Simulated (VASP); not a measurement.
Output of a VASP run:

OSZICAR:
```
       N       E                     dE             d eps       ncg     rms          rms(c)
DAV:   1     0.152265322914E+02    0.15227E+02   -0.35301E+03  5348   0.973E+02
DAV:   2    -0.772929216862E+01   -0.22956E+02   -0.21995E+02  5262   0.135E+02
DAV:   3    -0.804974061630E+01   -0.32045E+00   -0.31944E+00  6037   0.210E+01
DAV:   4    -0.805409916868E+01   -0.43586E-02   -0.43579E-02  6175   0.213E+00
DAV:   5    -0.805422414759E+01   -0.12498E-03   -0.12498E-03  6348   0.305E-01    0.106E+01
DAV:   6    -0.718859453291E+01    0.86563E+00   -0.14928E+01  5497   0.609E+01    0.547E+00
DAV:   7    -0.703110362593E+01    0.15749E+00   -0.17079E+00  5526   0.196E+01    0.272E+00
DAV:   8    -0.701911252596E+01    0.11991E-01   -0.18431E-02  6526   0.124E+00    0.141E+00
DAV:   9    -0.701220230941E+01    0.69102E-02   -0.69513E-03  7038   0.866E-01    0.430E-01
DAV:  10    -0.701186959407E+01    0.33272E-03   -0.41342E-03  5888   0.637E-01    0.177E-01
DAV:  11    -0.701198116325E+01   -0.11157E-03   -0.14949E-04  6196   0.118E-01    0.574E-02
DAV:  12    -0.701198714970E+01   -0.59865E-05   -0.71734E-06  5355   0.345E-02    0.285E-02
DAV:  13    -0.701199047160E+01   -0.33219E-05   -0.49906E-06  5292   0.203E-02    0.489E-03
DAV:  14    -0.701199023393E+01    0.23767E-06   -0.16094E-07  2724   0.525E-03
   1 F= -.74427259E+01 E0= -.74426648E+01  d E =-.744273E+01  mag=     1.5906
       N       E                     dE             d eps       ncg     rms          rms(c)
DAV:   1    -0.701152641312E+01    0.46406E-03   -0.71304E-03  5465   0.143E+00    0.151E-01
DAV:   2    -0.701123326559E+01    0.29315E-03   -0.40105E-03  5520   0.944E-01    0.928E-02
DAV:   3    -0.701117815560E+01    0.55110E-04   -0.36477E-04  5503   0.306E-01    0.463E-02
DAV:   4    -0.701117309500E+01    0.50606E-05   -0.13037E-06  4612   0.134E-02    0.137E-02
DAV:   5    -0.701116929659E+01    0.37984E-05   -0.56516E-06  3218   0.190E-02    0.267E-03
DAV:   6    -0.701116916514E+01    0.13145E-06   -0.20240E-07  2671   0.567E-03
   2 F= -.74427253E+01 E0= -.74426595E+01  d E =0.673380E-06  mag=     1.5896
       N       E                     dE             d eps       ncg     rms          rms(c)
DAV:   1    -0.701175599374E+01   -0.58670E-03   -0.22694E-03  5460   0.806E-01    0.855E-02
DAV:   2    -0.701166044224E+01    0.95551E-04   -0.12871E-03  5515   0.534E-01    0.525E-02
DAV:   3    -0.701164269449E+01    0.17748E-04   -0.11780E-04  5473   0.174E-01    0.263E-02
DAV:   4    -0.701164076403E+01    0.19305E-05   -0.40402E-07  2955   0.762E-03    0.782E-03
DAV:   5    -0.701163908714E+01    0.16769E-05   -0.18293E-06  2669   0.107E-02    0.154E-03
DAV:   6    -0.701163920644E+01   -0.11930E-06   -0.93383E-08  2666   0.409E-03
   3 F= -.74427322E+01 E0= -.74426690E+01  d E =-.624497E-05  mag=     1.5901
```

**OUTCAR**
```
------------------------ aborting loop because EDIFF is reached ----------------------------------------
 Edisp (eV)   -0.43109
  FORCE on cell =-STRESS in cart. coord.  units (eV):
  Direction    XX          YY          ZZ          XY          YZ          ZX
  --------------------------------------------------------------------------------------
  Total      -0.00000    -0.00000    -0.00000     0.00000     0.00000     0.00000
  in kB      -0.00056    -0.00056    -0.00056     0.00000     0.00000     0.00000
  external pressure =       -0.00 kB  Pullay stress =        0.00 kB
  volume of cell :       10.50
      direct lattice vectors                 reciprocal lattice vectors
    -0.000000000  1.738136938  1.738136938    -0.287664331  0.287664331  0.287664331
     1.738136938  0.000000000  1.738136938     0.287664331 -0.287664331  0.287664331
     1.738136938  1.738136938  0.000000000     0.287664331  0.287664331 -0.287664331
 POSITION                                       TOTAL-FORCE (eV/Angst)
 -----------------------------------------------------------------------------------
      0.00000      0.00000      0.00000         0.000000      0.000000      0.000000
 -----------------------------------------------------------------------------------
    total drift:                                0.000000      0.000000      0.000000
  FREE ENERGIE OF THE ION-ELECTRON SYSTEM (eV)
  ---------------------------------------------------
  free  energy   TOTEN  =        -7.4427321873 eV

  energy  without entropy=       -7.4425426803  energy(sigma->0) =       -7.44266902

 total charge

# of ion       s       p       d       tot
------------------------------------------
    1        0.504   0.552   7.278   8.335

 magnetization (x)

# of ion       s       p       d       tot
------------------------------------------
    1       -0.014  -0.049   1.665   1.602

 reached required accuracy - stopping structural energy minimisation
```
(Selected blocks of OUTCAR.)

**POSCAR**
```
Co
1
    0.0000000000     1.7386021119     1.7386021119
    1.7386021119     0.0000000000     1.7386021119
    1.7386021119     1.7386021119     0.0000000000
Co
1
Direct
  0.0000000000   0.0000000000   0.0000000000
```

### Question
Reconstruct the remaining input files.

### Answer
One answer among several that fit: the input of the run itself, PBE GGA with D3 dispersion (Becke-Johnson damping), plane waves, VASP's PBE PAW potentials (set 64).

### KPOINTS
```
Automatic mesh
0
Gamma
16 16 16
```

### INCAR
```
ALGO=Normal
EDIFF=1E-6
EDIFFG=-0.01
ENCUT=400
GGA=PE
IBRION=2
ISIF=3
ISMEAR=1
ISPIN=2
IVDW=12
LASPH=.TRUE.
LCHARG=.FALSE.
LMAXMIX=4
LORBIT=10
LREAL=.FALSE.
LWAVE=.FALSE.
MAGMOM=1.6
NELM=100
NSW=60
PREC=Accurate
SIGMA=0.1
SYSTEM=Co
```

POTCAR, in this order: Co (PBE.64 set). Program: vasp_std.

The structure comes from a measured Co entry (Fm-3m) of the Crystallography Open Database, whose conditions weren't checked. This run relaxes it. Symmetry was kept, so distortions that lower it aren't found. The start is the result of an earlier pass.
